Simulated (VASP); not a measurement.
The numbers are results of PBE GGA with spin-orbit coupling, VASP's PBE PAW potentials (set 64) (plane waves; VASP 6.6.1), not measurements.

VASP ran on this input.

### POSCAR
```
HgSe
1
    0.0000000000     3.0458550000     3.0458550000
    3.0458550000     0.0000000000     3.0458550000
    3.0458550000     3.0458550000     0.0000000000
Hg Se
1 1
Direct
  0.0000000000   0.0000000000   0.0000000000
  0.7500000000   0.7500000000   0.7500000000
```

KPOINTS:
```
Automatic mesh
0
Gamma
9 9 9
0 0 0
```

INCAR:
```
# general
SYSTEM         =  HgSe
PREC           =  Accurate
ENCUT          =  300   # plane-wave cut-off (eV)
LREAL          =  .False.
LASPH          =  .True.   # aspherical one-centre terms

# electronic loop
EDIFF          =  1E-6   # SCF stop (eV)
NELM           =  100   # most electronic steps
ALGO           =  Normal   # blocked Davidson
LMAXMIX        =  6   # l cut-off of mixed one-centre charges

# smearing
ISMEAR         =  -1
SIGMA          =  0.1   # width (eV)

# functional
GGA            =  PE   # PBE
GGA_COMPAT     =  .False.

# spin
MAGMOM         =  6*0.0
LSORBIT        =  .True.
LNONCOLLINEAR  =  .True.

# ions
ISIF           =  2   # forces and stress, cell fixed

# output
LWAVE          =  .False.
LCHARG         =  .False.
LORBIT         =  11
```

POTCAR, in this order: Hg Se (PBE.64 set). Program: vasp_ncl.

The run wrote:

File OUTCAR:
```
 ion  position               nearest neighbor table
   1  0.000  0.000  0.000-   2 2.64   2 2.64   2 2.64   2 2.64
   2  0.750  0.750  0.750-   1 2.64   1 2.64   1 2.64   1 2.64
  LATTYP: Found a face centered cubic cell.
 ALAT       =     6.0917100000
 Subroutine PRICEL returns:
 Original cell was already a primitive cell.
 Subroutine GETGRP returns: Found 24 space group operations
The static configuration has the point symmetry T_d .
The dynamic configuration has the point symmetry T_d .
The overall configuration has the point symmetry T_d .
 Subroutine INISYM returns: Found 24 space group operations
 Subroutine IBZKPT returns following result:
 Found     55 irreducible k-points:

 Following reciprocal coordinates:
            Coordinates               Weight
  0.000000  0.000000  0.000000      1.000000
  0.111111  0.000000  0.000000      4.000000
 -0.111111  0.000000  0.000000      4.000000
  0.222222  0.000000  0.000000      4.000000
 -0.222222  0.000000  0.000000      4.000000
  0.333333  0.000000  0.000000      4.000000
 -0.333333  0.000000  0.000000      4.000000
  0.444444  0.000000  0.000000      4.000000
 -0.444444  0.000000  0.000000      4.000000
  0.111111  0.111111  0.000000      6.000000
  0.222222  0.111111  0.000000     12.000000
 -0.222222 -0.111111  0.000000     12.000000
  0.333333  0.111111  0.000000     12.000000
 -0.333333 -0.111111  0.000000     12.000000
  0.444444  0.111111  0.000000     12.000000
 -0.444444 -0.111111  0.000000     12.000000
 -0.444444  0.111111  0.000000     12.000000
  0.444444 -0.111111  0.000000     12.000000
 -0.333333  0.111111  0.000000     12.000000
  0.333333 -0.111111  0.000000     12.000000
 -0.222222  0.111111  0.000000     12.000000
  0.222222 -0.111111  0.000000     12.000000
 -0.111111  0.111111  0.000000     12.000000
...
```

File OSZICAR:
```
       N       E                     dE             d eps       ncg     rms          rms(c)
DAV:   1     0.900127570682E+02    0.90013E+02   -0.62220E+03  2876   0.797E+02
DAV:   2    -0.598743442260E+00   -0.90612E+02   -0.87751E+02  3284   0.245E+02
DAV:   3    -0.460222653233E+01   -0.40035E+01   -0.39782E+01  3162   0.518E+01
DAV:   4    -0.462938051671E+01   -0.27154E-01   -0.27133E-01  3220   0.414E+00
DAV:   5    -0.462954072903E+01   -0.16021E-03   -0.16020E-03  3224   0.305E-01    0.105E+01
DAV:   6    -0.433367873944E+01    0.29586E+00   -0.54006E-01  3714   0.121E+01    0.752E+00
DAV:   7    -0.432730790479E+01    0.63708E-02   -0.20174E-01  2976   0.348E+00    0.373E+00
DAV:   8    -0.432539829662E+01    0.19096E-02   -0.14400E-02  3124   0.158E+00    0.130E+00
DAV:   9    -0.432516403193E+01    0.23426E-03   -0.17357E-03  2932   0.364E-01    0.147E-01
DAV:  10    -0.432514387830E+01    0.20154E-04   -0.86440E-04  3212   0.461E-01    0.489E-02
DAV:  11    -0.432515086573E+01   -0.69874E-05   -0.57720E-05  3002   0.114E-01    0.269E-02
DAV:  12    -0.432516384142E+01   -0.12976E-04   -0.35883E-05  3032   0.743E-02    0.214E-02
DAV:  13    -0.432516053708E+01    0.33043E-05   -0.94010E-06  3148   0.408E-02    0.519E-03
DAV:  14    -0.432516061220E+01   -0.75119E-07   -0.16752E-06  2848   0.108E-02
   1 F= -.43251606E+01 E0= -.43241899E+01  d E =-.194140E-02  mag=     0.0000     0.0000     0.0000
```

### OUTCAR
```
------------------------ aborting loop because EDIFF is reached ----------------------------------------
  FORCE on cell =-STRESS in cart. coord.  units (eV):
  Direction    XX          YY          ZZ          XY          YZ          ZX
  --------------------------------------------------------------------------------------
  Total        1.3551293      1.3551293      1.3551293      0.0000000      0.0000000     -0.0000000
  in kB       38.4179012     38.4179012     38.4179012      0.0000000      0.0000000     -0.0000000
  external PRESSURE =      38.4179012 kB  Pullay stress =       0.0000000 kB
  volume of cell :       56.51
      direct lattice vectors                 reciprocal lattice vectors
     0.000000000  3.045855000  3.045855000    -0.164157519  0.164157519  0.164157519
     3.045855000  0.000000000  3.045855000     0.164157519 -0.164157519  0.164157519
     3.045855000  3.045855000  0.000000000     0.164157519  0.164157519 -0.164157519
  FREE ENERGIE OF THE ION-ELECTRON SYSTEM (eV)
  ---------------------------------------------------
  free  energy   TOTEN  =        -4.3251606122 eV

  energy  without entropy=       -4.3232192077  energy(sigma->0) =       -4.32418991

 total charge

# of ion       s       p       d       tot
------------------------------------------
    1        0.713   0.422   9.370  10.505
    2        1.463   2.304   0.037   3.803
--------------------------------------------------
tot          2.176   2.726   9.407  14.309

 magnetization (x)

# of ion       s       p       d       tot
------------------------------------------
    1        0.000   0.000  -0.000   0.000
    2        0.000   0.000  -0.000   0.000
--------------------------------------------------
tot          0.000   0.000  -0.000   0.000

 magnetization (y)

# of ion       s       p       d       tot
------------------------------------------
    1        0.000   0.000  -0.000  -0.000
    2        0.000   0.000   0.000   0.000
--------------------------------------------------
tot          0.000   0.000  -0.000  -0.000

 magnetization (z)

# of ion       s       p       d       tot
------------------------------------------
    1        0.000   0.000   0.000   0.000
    2       -0.000  -0.000   0.000  -0.000
--------------------------------------------------
tot          0.000  -0.000   0.000  -0.000

 Ion:    1  E_soc:     -0.5743749

 Ion:    2  E_soc:     -0.0459577
```
(Selected blocks of OUTCAR.)

The structure is zinc-blende HgSe from a computed database's entry, with its cell rescaled, and the pressure depends on that choice of volume; how the phase stands against other phases isn't given here. The cell was not relaxed at this level. The run is one of a series of settings (GGA_COMPAT = .FALSE., LNONCOLLINEAR = .TRUE., LSORBIT = .TRUE., MAGMOM = 0.0 0.0 0.0 0.0 0.0 0.0, program vasp_ncl against the base run), some of them coarse on purpose.
